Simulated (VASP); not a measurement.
A run of VASP 6.6.1:

The input POSCAR:

```
CuSb
1.0
    2.9136990000      2.1353350000      0.0000000000
    2.9136990000     -2.1353350000      0.0000000000
    1.0536410000      0.0000000000     -6.3098710000
Cu Sb
2 2
Direct
    0.5000000000      0.0000000000      0.0000000000
    0.0000000000      0.5000000000      0.5000000000
    0.9160000000      0.0840000000      0.2500000000
    0.0840000000      0.9160000000      0.7500000000
```

Contents of INCAR.step1:

```
ALGO     = Normal         # electronic algorithm
EDIFF    = 1E-4           # SCF threshold, eV
ENCUT    = 520            # plane-wave cutoff, eV
GGA      = PE             # functional
ISMEAR   = -1             # smearing method
LASPH    = True           # aspherical terms in the spheres
LCHARG   = False          # write CHGCAR
LREAL    = False          # projectors in reciprocal space
LWAVE    = True           # write WAVECAR
NBANDS   = 24             # bands
NELM     = 60             # most SCF steps
PREC     = Accurate       # precision mode
SIGMA    = 0.1131         # smearing width, eV
```

Contents of INCAR.step2:

```
ALGO     = Normal         # electronic algorithm
EDIFF    = 1E-6           # SCF threshold, eV
ENCUT    = 520            # plane-wave cutoff, eV
ISIF     = 2              # what is computed and relaxed
ISMEAR   = -1             # smearing method
ISTART   = 1            
LASPH    = True           # aspherical terms in the spheres
LCHARG   = True           # write CHGCAR
LELF     = True           # ELF
LMIXTAU  = True         
LREAL    = False          # projectors in reciprocal space
LVHAR    = True         
LWAVE    = False          # write WAVECAR
METAGGA  = R2SCAN         # meta-GGA
NBANDS   = 24             # bands
NELM     = 60             # most SCF steps
PREC     = Accurate       # precision mode
SIGMA    = 0.1131         # smearing width, eV
```

The input KPOINTS:

```
k-points
0
Gamma
  5 5 3
```

Potentials or basis: VASP PAW PBE potentials, release 64 (Cu, Sb).

The run is started by

```sh
$ cat potpaw_PBE.64/Cu/POTCAR potpaw_PBE.64/Sb/POTCAR > POTCAR
$ cp INCAR.step1 INCAR
$ mpirun -np 1 vasp_std > vasp.out
$ cp INCAR.step2 INCAR
$ mpirun -np 1 vasp_std > vasp.out
```

Hardware: 1 thread of AMD EPYC 7R13 Processor (Zen 3), on a shared host.

**Question.** Estimate the wall time of this run.

**Answer.** Run time: 2.5 min on 1 thread of AMD EPYC 7R13 Processor (Zen 3), on a shared host, peak memory 0.18 GiB. Counts: scf iterations 9, k points 24.
